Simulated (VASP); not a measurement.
# IF3 (Pm-3m) in VASP: single point with r2SCAN

Aim: the single point of IF3 with r2SCAN.

Everything below comes from runs of VASP 6.6.1. Logs are shortened: lines on timing, memory, paths and dates and some standing lists are left out, and cuts for length are marked.

## (1) The cell of the first run

It takes space group Pm-3m (No. 221, cubic). The conventional cell has a = 4.581 Å, b = 4.581 Å, c = 4.581 Å, α = 90.00°, β = 90.00°, γ = 90.00°. Within 3.0 Å of I (site symmetry m-3m) lie 6 F at 2.29 Å. Within 3.0 Å of F (site symmetry 4/mmm) lie 2 I at 2.29 Å.

## (2) Single point, r2SCAN

File POSCAR:

```
IF3
1.0
    4.5813550000      0.0000000000      0.0000000000
    0.0000000000      4.5813550000      0.0000000000
    0.0000000000      0.0000000000      4.5813550000
I F
1 3
Direct
    0.0000000000      0.0000000000      0.0000000000
    0.5000000000      0.0000000000      0.0000000000
    0.0000000000      0.5000000000      0.0000000000
    0.0000000000      0.0000000000      0.5000000000
```

File INCAR.step1:

```
PREC = Accurate
ENCUT = 660
ISMEAR = -1
SIGMA = 0.1
LREAL = F
LASPH = T
NELM = 120
NBANDS = 22
GGA = PE
ALGO = Normal
EDIFF = 1E-5
LWAVE = T
LCHARG = F
GGA_COMPAT = F
```

File INCAR.step2:

```
PREC = Accurate
ENCUT = 660
EDIFF = 1E-6
ISMEAR = -1
SIGMA = 0.1
LREAL = F
LASPH = T
NELM = 120
ALGO = Normal
ISIF = 2
LWAVE = F
LCHARG = T
METAGGA = R2SCAN
LMIXTAU = T
LELF = T
LVHAR = T
NBANDS = 22
ISTART = 1
GGA_COMPAT = F
```

File KPOINTS:

```
regular mesh
0
Gamma
  7 7 7
```

Potentials or basis: VASP PAW PBE potentials, release 64 (I, F).

Started as:

```console
$ cat potpaw_PBE.64/I/POTCAR potpaw_PBE.64/F/POTCAR > POTCAR
$ cp INCAR.step1 INCAR
$ mpirun -np 1 vasp_std > vasp.out
$ cp INCAR.step2 INCAR
$ mpirun -np 1 vasp_std > vasp.out
```

OUTCAR:

```text
PREC = Accurate
   ENCUT = 660
   EDIFF = 1E-6
   ISMEAR = -1
   LREAL = F
   LASPH = T
   NELM = 120
   ISIF = 2
   METAGGA = R2SCAN
   ISTART = 1

 ion  position               nearest neighbor table
   1  0.000  0.000  0.000-   2 2.29   3 2.29   4 2.29   4 2.29   3 2.29   2 2.29
   2  0.500  0.000  0.000-   1 2.29   1 2.29
   3  0.000  0.500  0.000-   1 2.29   1 2.29
   4  0.000  0.000  0.500-   1 2.29   1 2.29

  LATTYP: Found a simple cubic cell.
 ALAT       =     4.5813550000

  Lattice vectors:

 A1 = (   4.5813550000,   0.0000000000,   0.0000000000)
 A2 = (   0.0000000000,   4.5813550000,   0.0000000000)
 A3 = (   0.0000000000,   0.0000000000,   4.5813550000)

Analysis of symmetry for initial positions (statically):
=====================================================================
 Subroutine PRICEL returns:
 Original cell was already a primitive cell.

 Routine SETGRP: Setting up the symmetry group for a
 simple cubic supercell.

 Subroutine GETGRP returns: Found 48 space group operations
 (whereof 48 operations were pure point group operations)
 out of a pool of 48 trial point group operations.

The static configuration has the point symmetry O_h .

Analysis of symmetry for dynamics (positions and initial velocities):
=====================================================================
 Subroutine PRICEL returns:
 Original cell was already a primitive cell.

 Routine SETGRP: Setting up the symmetry group for a
 simple cubic supercell.

 Subroutine GETGRP returns: Found 48 space group operations
 (whereof 48 operations were pure point group operations)
 out of a pool of 48 trial point group operations.

The dynamic configuration has the point symmetry O_h .

 Subroutine INISYM returns: Found 48 space group operations
 (whereof 48 operations are pure point group operations),
 and found     1 'primitive' translations

----------------------------------------------------------------------------------------

                                     Primitive cell

  volume of cell :      96.1572

  direct lattice vectors                    reciprocal lattice vectors
     4.581355000  0.000000000  0.000000000     0.218276034  0.000000000  0.000000000
     0.000000000  4.581355000  0.000000000     0.000000000  0.218276034  0.000000000
     0.000000000  0.000000000  4.581355000     0.000000000  0.000000000  0.218276034

  length of vectors
     4.581355000  4.581355000  4.581355000     0.218276034  0.218276034  0.218276034

  position of ions in fractional coordinates (direct lattice)
     0.000000000  0.000000000  0.000000000
     0.500000000  0.000000000  0.000000000
     0.000000000  0.500000000  0.000000000
     0.000000000  0.000000000  0.500000000

  ion indices of the primitive-cell ions
   primitive index   ion index
                 1           1
                 2           2
                 3           3
                 4           4

----------------------------------------------------------------------------------------

 KPOINTS: regular mesh

Automatic generation of k-mesh.
 Grid dimensions read from file:
 generate k-points for:    7    7    7

 Generating k-lattice:

  Cartesian coordinates                     Fractional coordinates (reciprocal lattice)
     0.031182291  0.000000000  0.000000000     0.142857143  0.000000000  0.000000000
     0.000000000  0.031182291  0.000000000     0.000000000  0.142857143  0.000000000
     0.000000000  0.000000000  0.031182291     0.000000000  0.000000000  0.142857143

  Length of vectors
     0.031182291  0.031182291  0.031182291

  Shift w.r.t. Gamma in fractional coordinates (k-lattice)
     0.000000000  0.000000000  0.000000000

 Subroutine IBZKPT returns following result:
 ===========================================

 Found     20 irreducible k-points:

 Following reciprocal coordinates:
            Coordinates               Weight
  0.000000  0.000000  0.000000      1.000000
  0.142857  0.000000  0.000000      6.000000
  0.285714  0.000000  0.000000      6.000000
  0.428571  0.000000  0.000000      6.000000
  0.142857  0.142857  0.000000     12.000000
  0.285714  0.142857  0.000000     24.000000
[... 12 lines left out ...]
  0.428571  0.428571  0.285714     24.000000
  0.428571  0.428571  0.428571      8.000000
   k-points           NKPTS =     20   k-points in BZ     NKDIM =     20   number of bands    NBANDS=     22
   number of dos      NEDOS =    301   number of ions     NIONS =      4
   total plane-waves  NPLWV =  64000
   dimension x,y,z NGX =    40 NGY =   40 NGZ =   40
   dimension x,y,z NGXF=    80 NGYF=   80 NGZF=   80
   ions per type =               1   3
   NGX,Y,Z   is equivalent  to a cutoff of  14.52, 14.52, 14.52 a.u.
   NGXF,Y,Z  is equivalent  to a cutoff of  29.03, 29.03, 29.03 a.u.
 SYSTEM =  unknown system
   PREC   = accura    normal or accurate (medium, high low for compatibility)
   ISTART =      1    job   : 0-new  1-cont  2-samecut
   ICHARG =      0    charge: 1-file 2-atom 10-const
   ISPIN  =      1    spin polarized calculation?
   LNONCOLLINEAR =      F non collinear calculations
   LSORBIT =      F    spin-orbit coupling
   LASPH  =      T    aspherical Exc in radial PAW
   ENCUT  =  660.0 eV  48.51 Ry    6.96 a.u.   9.60  9.60  9.60*2*pi/ulx,y,z
   NELM   =    120;   NELMIN=  2; NELMDL=  0     # of ELM steps
   EDIFF  = 0.1E-05   stopping-criterion for ELM
   LREAL  =      F    real-space projection
   EDIFFG = 0.1E-04   stopping-criterion for IOM
   NSW    =      0    number of steps for IOM
   IBRION =     -1    ionic relax: 0-MD 1-quasi-New 2-CG
   NFREE  =      0    steps in history (QN), initial steepest desc. (CG)
   ISIF   =      2    stress and relaxation
   ISYM   =      2    0-nonsym 1-usesym 2-fastsym
   POTIM  = 0.5000    time-step for ionic-motion
   TEBEG  =    0.0;   TEEND  =   0.0 temperature during run
   PSTRESS=    0.0 pullay stress
   NELECT =      28.0000    total number of electrons
   NUPDOWN=      -1.0000    fix difference up-down
   EMIN   =  10.00;   EMAX   =-10.00  energy-range for DOS
   EFERMI =   0.00;   METHOD = LEGACY
   ISMEAR =    -1;   SIGMA  =   0.10  broadening in eV -4-tet -1-fermi 0-gaus
   EFERMI_NEDOS =   21; number of points for ismear=-14 and -15
   IALGO  =     38    algorithm
   IMIX   =      4    mixing-type and parameters
     AMIX     =   0.40;   BMIX     =  1.00
     AMIX_MAG =   1.60;   BMIX_MAG =  1.00
  volume/ion in A,a.u.               =      24.04       162.23
  Fermi-wavevector in a.u.,A,eV,Ry     =   1.085093  2.050528 16.019860  1.177426
  Thomas-Fermi vector in A             =   2.221198
   LORBIT       =      0    0 simple, 1 ext, 2 COOP (PROOUT), +10 PAW based schemes
   METAGGA = R2SCAN    functional components
   LHFCALC =     F    Hartree Fock is set to
   AEXX    =    0.0000 exact exchange contribution
   IVDW    =     0    specifies the selected vdW correction
   LEPSILON=     F    determine dielectric tensor
   LRPA    =     F    only Hartree local field effects (RPA)
 non-spin polarized calculation
  energy-cutoff  :      660.00
  volume of cell :       96.16
 maximum number of plane-waves:      3755
 NGX is ok and might be reduce to    40
   NGX = 19   NGY = 19   NGZ = 19

 number of electron      27.9999985 magnetization

 Free energy of the ion-electron system (eV)
  ---------------------------------------------------
  ext. energy  EPLUGINS =         0.00000000
  ---------------------------------------------------
  free energy    TOTEN  =       -37.62496105 eV

  energy without entropy =      -37.57150184  energy(sigma->0) =      -37.59823144

 E-fermi :  -0.3101     XC(G=0):  -7.2940

 val. band max:       -0.4007070773   @ k =   0.4286   0.2857   0.2857
 cond. band min:      -0.2931585319   @ k =   0.2857   0.2857   0.2857
 fundamental gap:      0.1075485454
 Fermi energy:        -0.3100648704

 k-point     1 :       0.0000    0.0000    0.0000
  band No.  band energies     occupation
      1     -25.3019      2.00000
      2     -24.7667      2.00000
      3     -24.7667      2.00000
      4     -13.4606      2.00000
      5      -8.3765      2.00000
      6      -8.3765      2.00000
[... 14 lines left out ...]
     21      10.6851      0.00000
     22      10.6851      0.00000

 k-point     2 :       0.1429    0.0000    0.0000
  band No.  band energies     occupation
      1     -25.2786      2.00000
      2     -24.7868      2.00000
      3     -24.7665      2.00000
      4     -13.6525      2.00000
      5      -8.3599      2.00000
      6      -8.3599      2.00000
[... 14 lines left out ...]
     21      10.3758      0.00000
     22      10.8577      0.00000

 k-point     3 :       0.2857    0.0000    0.0000
  band No.  band energies     occupation
      1     -25.2167      2.00000
      2     -24.8414      2.00000
      3     -24.7661      2.00000
      4     -14.0164      2.00000
      5      -8.3215      2.00000
      6      -8.3215      2.00000
[... 14 lines left out ...]
     21       9.9401      0.00000
     22      11.3371      0.00000

 k-point     4 :       0.4286    0.0000    0.0000
  band No.  band energies     occupation
      1     -25.1479      2.00000
      2     -24.9044      2.00000
      3     -24.7658      2.00000
      4     -14.2629      2.00000
      5      -8.2900      2.00000
      6      -8.2900      2.00000
[... 14 lines left out ...]
     21      10.0395      0.00000
     22      11.9434      0.00000

 k-point     5 :       0.1429    0.1429    0.0000
  band No.  band energies     occupation
      1     -25.2558      2.00000
      2     -24.7953      2.00000
      3     -24.7770      2.00000
      4     -13.8339      2.00000
      5      -8.3432      2.00000
      6      -8.0613      2.00000
[... 317 lines left out ...]
 k-point    18 :       0.4286    0.2857    0.2857
  band No.  band energies     occupation
      1     -25.0158      2.00000
      2     -24.9038      2.00000
      3     -24.8575      2.00000
      4     -15.1682      2.00000
      5      -7.1097      2.00000
      6      -6.7383      2.00000
[... 14 lines left out ...]
     21      11.2011      0.00000
     22      11.6800      0.00000

 k-point    19 :       0.4286    0.4286    0.2857
  band No.  band energies     occupation
      1     -24.9650      2.00000
      2     -24.9076      2.00000
      3     -24.8914      2.00000
      4     -15.3760      2.00000
      5      -6.9258      2.00000
      6      -6.1456      2.00000
[... 14 lines left out ...]
     21      11.6786      0.00000
     22      12.0954      0.00000

 k-point    20 :       0.4286    0.4286    0.4286
  band No.  band energies     occupation
      1     -24.9351      2.00000
      2     -24.9072      2.00000
      3     -24.9072      2.00000
      4     -15.5797      2.00000
      5      -6.1273      2.00000
      6      -6.1273      2.00000
[... 14 lines left out ...]
     21      12.6199      0.00000
     22      13.3143      0.00000

------------------------ aborting loop because EDIFF is reached ----------------------------------------

  FORCE on cell =-STRESS in cart. coord.  units (eV):
  Direction    XX          YY          ZZ          XY          YZ          ZX
  --------------------------------------------------------------------------------------
  -------------------------------------------------------------------------------------
  Total       -1.6540802     -1.6540802     -1.6540802     -0.0000000     -0.0000000      0.0000000
  in kB      -27.5603871    -27.5603871    -27.5603871     -0.0000000     -0.0000000      0.0000000
  external PRESSURE =     -27.5603871 kB  Pullay stress =       0.0000000 kB

 VOLUME and BASIS-vectors are now :
 -----------------------------------------------------------------------------
  energy-cutoff  :      660.00
  volume of cell :       96.16
      direct lattice vectors                 reciprocal lattice vectors
     4.581355000  0.000000000  0.000000000     0.218276034  0.000000000  0.000000000
     0.000000000  4.581355000  0.000000000     0.000000000  0.218276034  0.000000000
     0.000000000  0.000000000  4.581355000     0.000000000  0.000000000  0.218276034

 POSITION                                       TOTAL-FORCE (eV/Angst)
 -----------------------------------------------------------------------------------
      0.00000      0.00000      0.00000         0.000000      0.000000      0.000000
      2.29068      0.00000      0.00000         0.000000      0.000000      0.000000
      0.00000      2.29068      0.00000         0.000000      0.000000      0.000000
      0.00000      0.00000      2.29068         0.000000      0.000000      0.000000
 -----------------------------------------------------------------------------------
    total drift:                                0.000000      0.000000     -0.000000

  FREE ENERGIE OF THE ION-ELECTRON SYSTEM (eV)
  ---------------------------------------------------
  free  energy   TOTEN  =       -37.6249610517 eV

  energy  without entropy=      -37.5715018374  energy(sigma->0) =      -37.59823144
```

Wall time 6.9 min (1 thread of Intel Xeon 8481C, shared host); peak memory 0.28 GiB.

Results:

```yaml
Free_energy: -37.6250 eV
Pressure: -2.8 GPa
Band_gap_on_the_k_mesh: zero (bands 14 and 15 overlap by 3.82 eV)
```

Levels at points of the mesh, in eV from the Fermi level:
| k point | band 10 | band 11 | band 12 | band 13 | band 14 | band 15 | band 16 | band 17 |
| --- | --- | --- | --- | --- | --- | --- | --- | --- |
| (0.00, 0.00, 0.00) | -4.40 | -4.30 | -4.30 | -4.30 | 2.28 | 2.28 | 2.28 | 5.50 |

Caveat: the PAW data sets were made with another functional, which shifts forces and pressure a little; spin-orbit coupling is left out, which moves the levels of the heavy elements.

The gap in the log of VASP goes by the Fermi energy; the results here count the filled bands.